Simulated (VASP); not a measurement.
# Al4Pd in VASP: a series of runs

The runs below take Al4Pd through single point, with PBE.

Everything below comes from runs of VASP 6.6.1. Logs are shortened: lines on timing, memory, paths and dates and some standing lists are left out, and cuts for length are marked.

### 1 The cell of the first run

The cell holds a slab with vacuum, 20 atoms: a = 5.572 Å, b = 5.572 Å, c = 21.880 Å, α = 90.00°, β = 90.00°, γ = 90.00°.

### 2 Single point, PBE

INCAR reads:

```
SYSTEM = Al4Pd
ALGO = Normal ; EDIFF = 1E-6
ENCUT = 520 ; GGA = PE
ISIF = 2 ; ISMEAR = -1
LASPH = .True. ; LCHARG = .False.
LREAL = Auto ; LWAVE = .False.
NBANDS = 60 ; NELM = 60
PREC = Accurate ; SIGMA = 0.05
```

KPOINTS reads:

```
k-points
0
Gamma
  6 6 1
  0 0 0
```

POSCAR reads:

```
Al4Pd
1.0
    5.5720014357      0.0000000000      0.0000000000
    0.0000000000      5.5720014357      0.0000000000
    0.0000000000      0.0000000000     21.8800000000
Al Pd
16 4
Direct
    0.0000000000      0.0000000000      0.6807384966
    0.5000000000      0.0000000000      0.6807384966
    0.0000000000      0.5000000000      0.6807384966
    0.5000000000      0.5000000000      0.6807384966
    0.2500000000      0.2500000000      0.5839260957
    0.7500000000      0.2500000000      0.5839260957
    0.2500000000      0.7500000000      0.5839260957
    0.7500000000      0.7500000000      0.5839260957
    0.2500000000      0.2500000000      0.4160739043
    0.7500000000      0.2500000000      0.4160739043
    0.2500000000      0.7500000000      0.4160739043
    0.7500000000      0.7500000000      0.4160739043
    0.0000000000      0.0000000000      0.3192615034
    0.5000000000      0.0000000000      0.3192615034
    0.0000000000      0.5000000000      0.3192615034
    0.5000000000      0.5000000000      0.3192615034
    0.0000000000      0.0000000000      0.5000000000
    0.5000000000      0.0000000000      0.5000000000
    0.0000000000      0.5000000000      0.5000000000
    0.5000000000      0.5000000000      0.5000000000
```

Potentials or basis: VASP PAW PBE potentials, release 64 (Al, Pd).

Started as:

```
cat potpaw_PBE.64/Al/POTCAR potpaw_PBE.64/Pd/POTCAR > POTCAR
mpirun -np 1 vasp_std > vasp.out
```

OUTCAR:

```text
SYSTEM = Al4Pd
   EDIFF = 1E-6
   ENCUT = 520
   GGA = PE
   ISIF = 2
   ISMEAR = -1
   LASPH = .True.
   LREAL = Auto
   NELM = 60
   PREC = Accurate

 ion  position               nearest neighbor table
   1  0.000  0.000  0.681-   2 2.79   3 2.79   3 2.79   2 2.79   7 2.89   8 2.89   5 2.89   6 2.89

   2  0.500  0.000  0.681-   1 2.79   4 2.79   4 2.79   1 2.79   7 2.89   8 2.89   5 2.89   6 2.89

   3  0.000  0.500  0.681-   1 2.79   4 2.79   1 2.79   4 2.79   7 2.89   8 2.89   5 2.89   6 2.89
[... 27 lines left out ...]
  17  0.000  0.000  0.500-   5 2.69   6 2.69   7 2.69   8 2.69   9 2.69  10 2.69  11 2.69  12 2.69
                            18 2.79  19 2.79  19 2.79  18 2.79
  18  0.500  0.000  0.500-   5 2.69   6 2.69   7 2.69   8 2.69   9 2.69  10 2.69  11 2.69  12 2.69
                            17 2.79  20 2.79  20 2.79  17 2.79
  19  0.000  0.500  0.500-   5 2.69   6 2.69   7 2.69   8 2.69   9 2.69  10 2.69  11 2.69  12 2.69
                            17 2.79  20 2.79  17 2.79  20 2.79
  20  0.500  0.500  0.500-   5 2.69   6 2.69   7 2.69   8 2.69   9 2.69  10 2.69  11 2.69  12 2.69
                            18 2.79  19 2.79  18 2.79  19 2.79

  LATTYP: Found a simple tetragonal cell.
 ALAT       =     5.5720014357
 C/A-ratio  =     3.9267757291

  Lattice vectors:

 A1 = (   5.5720014357,   0.0000000000,   0.0000000000)
 A2 = (   0.0000000000,   5.5720014357,   0.0000000000)
 A3 = (   0.0000000000,   0.0000000000,  21.8800000000)

Analysis of symmetry for initial positions (statically):
=====================================================================
 Subroutine PRICEL returns following result:

  LATTYP: Found a simple tetragonal cell.
 ALAT       =     2.7860007178
 C/A-ratio  =     7.8535514581

  Lattice vectors:

 A1 = (   2.7860007178,   0.0000000000,   0.0000000000)
 A2 = (   0.0000000000,   2.7860007178,   0.0000000000)
 A3 = (   0.0000000000,   0.0000000000,  21.8800000000)

   4 primitive cells build up your supercell.

 Routine SETGRP: Setting up the symmetry group for a
 simple tetragonal supercell.

 Subroutine GETGRP returns: Found 16 space group operations
 (whereof 16 operations were pure point group operations)
 out of a pool of 16 trial point group operations.

The static configuration has the point symmetry D_4h.

Analysis of symmetry for dynamics (positions and initial velocities):
=====================================================================
 Subroutine PRICEL returns following result:

  LATTYP: Found a simple tetragonal cell.
 ALAT       =     2.7860007178
 C/A-ratio  =     7.8535514581

  Lattice vectors:

 A1 = (   2.7860007178,   0.0000000000,   0.0000000000)
 A2 = (   0.0000000000,   2.7860007178,   0.0000000000)
 A3 = (   0.0000000000,   0.0000000000,  21.8800000000)

   4 primitive cells build up your supercell.

 Routine SETGRP: Setting up the symmetry group for a
 simple tetragonal supercell.

 Subroutine GETGRP returns: Found 16 space group operations
 (whereof 16 operations were pure point group operations)
 out of a pool of 16 trial point group operations.

The dynamic configuration has the point symmetry D_4h.

 Subroutine INISYM returns: Found 16 space group operations
 (whereof 16 operations are pure point group operations),
 and found     4 'primitive' translations

----------------------------------------------------------------------------------------

                                     Primitive cell

  volume of cell :     169.8282

  direct lattice vectors                    reciprocal lattice vectors
     2.786000718  0.000000000  0.000000000     0.358937452  0.000000000  0.000000000
     0.000000000  2.786000718  0.000000000     0.000000000  0.358937452  0.000000000
     0.000000000  0.000000000 21.880000000     0.000000000  0.000000000  0.045703839

  length of vectors
     2.786000718  2.786000718 21.880000000     0.358937452  0.358937452  0.045703839

  position of ions in fractional coordinates (direct lattice)
     0.000000000  0.000000000  0.680738497
     0.500000000  0.500000000  0.583926096
     0.500000000  0.500000000  0.416073904
     0.000000000  0.000000000  0.319261503
     0.000000000  0.000000000  0.500000000

  ion indices of the primitive-cell ions
   primitive index   ion index
                 1           1
                 2           5
                 3           9
                 4          13
                 5          17

----------------------------------------------------------------------------------------

 KPOINTS: k-points

Automatic generation of k-mesh.
 Grid dimensions read from file:
 generate k-points for:    6    6    1

 Generating k-lattice:

  Cartesian coordinates                     Fractional coordinates (reciprocal lattice)
     0.029911454  0.000000000  0.000000000     0.166666667  0.000000000  0.000000000
     0.000000000  0.029911454  0.000000000     0.000000000  0.166666667  0.000000000
     0.000000000  0.000000000  0.045703839     0.000000000  0.000000000  1.000000000

  Length of vectors
     0.029911454  0.029911454  0.045703839

  Shift w.r.t. Gamma in fractional coordinates (k-lattice)
     0.000000000  0.000000000  0.000000000

 Subroutine IBZKPT returns following result:
 ===========================================

 Found     10 irreducible k-points:

 Following reciprocal coordinates:
            Coordinates               Weight
  0.000000  0.000000  0.000000      1.000000
  0.166667  0.000000  0.000000      4.000000
  0.333333  0.000000  0.000000      4.000000
  0.500000  0.000000  0.000000      2.000000
  0.166667  0.166667  0.000000      4.000000
  0.333333  0.166667  0.000000      8.000000
  0.500000  0.166667  0.000000      4.000000
  0.333333  0.333333  0.000000      4.000000
  0.500000  0.333333  0.000000      4.000000
  0.500000  0.500000  0.000000      1.000000
   k-points           NKPTS =     10   k-points in BZ     NKDIM =     10   number of bands    NBANDS=     60
   number of dos      NEDOS =    301   number of ions     NIONS =     20
   total plane-waves  NPLWV = 296352
   dimension x,y,z NGX =    42 NGY =   42 NGZ =  168
   dimension x,y,z NGXF=    84 NGYF=   84 NGZF=  336
   ions per type =              16   4
   NGX,Y,Z   is equivalent  to a cutoff of  12.53, 12.53, 12.76 a.u.
   NGXF,Y,Z  is equivalent  to a cutoff of  25.06, 25.06, 25.53 a.u.
 SYSTEM =  Al4Pd
   PREC   = accura    normal or accurate (medium, high low for compatibility)
   ISTART =      0    job   : 0-new  1-cont  2-samecut
   ICHARG =      2    charge: 1-file 2-atom 10-const
   ISPIN  =      1    spin polarized calculation?
   LNONCOLLINEAR =      F non collinear calculations
   LSORBIT =      F    spin-orbit coupling
   LASPH  =      T    aspherical Exc in radial PAW
   ENCUT  =  520.0 eV  38.22 Ry    6.18 a.u.  10.36 10.36 40.68*2*pi/ulx,y,z
   NELM   =     60;   NELMIN=  2; NELMDL= -5     # of ELM steps
   EDIFF  = 0.1E-05   stopping-criterion for ELM
   LREAL  =      T    real-space projection
   EDIFFG = 0.1E-04   stopping-criterion for IOM
   NSW    =      0    number of steps for IOM
   IBRION =     -1    ionic relax: 0-MD 1-quasi-New 2-CG
   NFREE  =      0    steps in history (QN), initial steepest desc. (CG)
   ISIF   =      2    stress and relaxation
   ISYM   =      2    0-nonsym 1-usesym 2-fastsym
   POTIM  = 0.5000    time-step for ionic-motion
   TEBEG  =    0.0;   TEEND  =   0.0 temperature during run
   PSTRESS=    0.0 pullay stress
   NELECT =      88.0000    total number of electrons
   NUPDOWN=      -1.0000    fix difference up-down
   EMIN   =  10.00;   EMAX   =-10.00  energy-range for DOS
   EFERMI =   0.00;   METHOD = LEGACY
   ISMEAR =    -1;   SIGMA  =   0.05  broadening in eV -4-tet -1-fermi 0-gaus
   EFERMI_NEDOS =   21; number of points for ismear=-14 and -15
   IALGO  =     38    algorithm
   IMIX   =      4    mixing-type and parameters
     AMIX     =   0.40;   BMIX     =  1.00
     AMIX_MAG =   1.60;   BMIX_MAG =  1.00
  volume/ion in A,a.u.               =      33.97       229.21
  Fermi-wavevector in a.u.,A,eV,Ry     =   0.828347  1.565349  9.335764  0.686159
  Thomas-Fermi vector in A             =   1.940708
   LORBIT       =      0    0 simple, 1 ext, 2 COOP (PROOUT), +10 PAW based schemes
   GGA     = PE    functional components
   LHFCALC =     F    Hartree Fock is set to
   AEXX    =    0.0000 exact exchange contribution
   IVDW    =     0    specifies the selected vdW correction
   LEPSILON=     F    determine dielectric tensor
   LRPA    =     F    only Hartree local field effects (RPA)
 non-spin polarized calculation
  energy-cutoff  :      520.00
  volume of cell :      679.31
 maximum number of plane-waves:     18319
 NGX is ok and might be reduce to    42
   NGX = 21   NGY = 21   NGZ = 81

 number of electron      87.9999999 magnetization

 Free energy of the ion-electron system (eV)
  ---------------------------------------------------
  ext. energy  EPLUGINS =         0.00000000
  ---------------------------------------------------
  free energy    TOTEN  =       -83.46838142 eV

  energy without entropy =      -83.39840141  energy(sigma->0) =      -83.43339141

 E-fermi :   1.7036     XC(G=0):  -5.8772

 val. band max:        1.6681848200   @ k =   0.5000   0.1667   0.0000
 cond. band min:       1.7304526720   @ k =   0.3333   0.1667   0.0000
 fundamental gap:      0.0622678520
 Fermi energy:         1.7035841186

 k-point     1 :       0.0000    0.0000    0.0000
  band No.  band energies     occupation
      1      -8.7804      2.00000
      2      -8.1632      2.00000
      3      -6.1524      2.00000
      4      -4.9793      2.00000
      5      -4.9793      2.00000
      6      -4.5810      2.00000
[... 579 lines left out ...]
     55       4.3800      0.00000
     56       4.3800      0.00000
 [bands above 56 left out]

------------------------ aborting loop because EDIFF is reached ----------------------------------------

  FORCE on cell =-STRESS in cart. coord.  units (eV):
  Direction    XX          YY          ZZ          XY          YZ          ZX
  --------------------------------------------------------------------------------------
  -------------------------------------------------------------------------------------
  Total        1.4633656      1.4633656     -0.5092944      0.0000000      0.0000000      0.0000000
  in kB        3.4513871      3.4513871     -1.2011845      0.0000000      0.0000000      0.0000000
  external PRESSURE =       1.9005299 kB  Pullay stress =       0.0000000 kB

 VOLUME and BASIS-vectors are now :
 -----------------------------------------------------------------------------
  energy-cutoff  :      520.00
  volume of cell :      679.31
      direct lattice vectors                 reciprocal lattice vectors
     5.572001436  0.000000000  0.000000000     0.179468726  0.000000000  0.000000000
     0.000000000  5.572001436  0.000000000     0.000000000  0.179468726  0.000000000
     0.000000000  0.000000000 21.880000000     0.000000000  0.000000000  0.045703839

 POSITION                                       TOTAL-FORCE (eV/Angst)
 -----------------------------------------------------------------------------------
      0.00000      0.00000     14.89456        -0.000000      0.000000     -0.012999
      2.78600      0.00000     14.89456        -0.000000      0.000000     -0.012999
      0.00000      2.78600     14.89456        -0.000000      0.000000     -0.012999
      2.78600      2.78600     14.89456        -0.000000      0.000000     -0.012999
      1.39300      1.39300     12.77630        -0.000000     -0.000000      0.005879
      4.17900      1.39300     12.77630         0.000000     -0.000000      0.005879
[... 12 lines left out ...]
      0.00000      2.78600     10.94000        -0.000000      0.000000     -0.000000
      2.78600      2.78600     10.94000        -0.000000      0.000000     -0.000000
 -----------------------------------------------------------------------------------
    total drift:                                0.000000      0.000000     -0.000000

  FREE ENERGIE OF THE ION-ELECTRON SYSTEM (eV)
  ---------------------------------------------------
  free  energy   TOTEN  =       -83.4683814203 eV

  energy  without entropy=      -83.3984014063  energy(sigma->0) =      -83.43339141
```

Run time: 16 min. Hardware: 1 thread of AMD EPYC 7R13 (Zen 3), shared host; peak memory 0.7 GiB.

Results:

```
Free energy            : -83.4684 eV
Largest force          : 0.013 eV/Å
Band gap on the k mesh : zero (bands 44 and 45 overlap by 0.97 eV)
```

Forces on the atoms (eV/Å):
```
Al   0.000  0.000 -0.013
Al   0.000  0.000 -0.013
Al   0.000  0.000 -0.013
Al   0.000  0.000 -0.013
Al   0.000  0.000  0.006
Al   0.000  0.000  0.006
Al   0.000  0.000  0.006
Al   0.000  0.000  0.006
Al   0.000  0.000 -0.006
Al   0.000  0.000 -0.006
Al   0.000  0.000 -0.006
Al   0.000  0.000 -0.006
Al   0.000  0.000  0.013
Al   0.000  0.000  0.013
Al   0.000  0.000  0.013
Al   0.000  0.000  0.013
Pd   0.000  0.000  0.000
Pd   0.000  0.000  0.000
Pd   0.000  0.000  0.000
Pd   0.000  0.000  0.000
```

Caveat: there is no dipole correction, which matters where the two faces differ.

### 3 Single point, PBE

INCAR reads:

```
SYSTEM = Al4Pd
PREC     = Accurate       ! precision mode
ENCUT    = 520            ! plane-wave cutoff, eV
EDIFF    = 1E-6           ! SCF threshold, eV
ISMEAR   = -1             ! smearing method
SIGMA    = 0.05           ! smearing width, eV
LREAL    = Auto         
LASPH    = .TRUE.         ! aspherical terms in the spheres
NELM     = 60             ! most SCF steps
ALGO     = Normal         ! electronic algorithm
ISIF     = 2              ! what is computed and relaxed
LWAVE    = .FALSE.        ! write WAVECAR
LCHARG   = .FALSE.        ! write CHGCAR
GGA      = PE             ! functional
NBANDS   = 60             ! bands
```

KPOINTS reads:

```
regular mesh
0
G
  8 8 1
  0 0 0
```

POSCAR is that of step 2.

Potentials or basis: VASP PAW PBE potentials, release 64 (Al, Pd).

Started as:

```
cat potpaw_PBE.64/Al/POTCAR potpaw_PBE.64/Pd/POTCAR > POTCAR
mpirun -np 1 vasp_std > vasp.out
```

Wall time 21 min (1 thread of AMD EPYC 7R13 (Zen 3), shared host); peak memory 0.78 GiB.

It converged, with:

```
Free energy            : -83.4392 eV
Largest force          : 0.037 eV/Å
Band gap on the k mesh : zero (bands 44 and 45 overlap by 1.12 eV)
```

Forces in eV/Å, atoms in the order of the input:
```
Al   0.000  0.000 -0.037
Al   0.000  0.000 -0.037
Al   0.000  0.000 -0.037
Al   0.000  0.000 -0.037
Al   0.000  0.000  0.024
Al   0.000  0.000  0.024
Al   0.000  0.000  0.024
Al   0.000  0.000  0.024
Al   0.000  0.000 -0.024
Al   0.000  0.000 -0.024
Al   0.000  0.000 -0.024
Al   0.000  0.000 -0.024
Al   0.000  0.000  0.037
Al   0.000  0.000  0.037
Al   0.000  0.000  0.037
Al   0.000  0.000  0.037
Pd   0.000  0.000  0.000
Pd   0.000  0.000  0.000
Pd   0.000  0.000  0.000
Pd   0.000  0.000  0.000
```

Levels at points of the mesh, in eV from the Fermi level:
| k point | band 41 | band 42 | band 43 | band 44 | band 45 | band 46 | band 47 | band 48 |
| --- | --- | --- | --- | --- | --- | --- | --- | --- |
| (0.00, 0.00, 0.00) | -0.77 | -0.77 | -0.27 | -0.27 | 0.16 | 0.36 | 0.38 | 0.38 |
| (0.50, 0.00, 0.00) | -0.21 | -0.21 | -0.03 | -0.03 | 0.11 | 0.11 | 0.58 | 0.58 |
| (0.50, 0.50, 0.00) | 0.86 | 0.86 | 0.86 | 0.86 | 1.24 | 1.24 | 1.24 | 1.24 |

Caveat: there is no dipole correction, which matters where the two faces differ.

The gap in the log of VASP goes by the Fermi energy; the results here count the filled bands.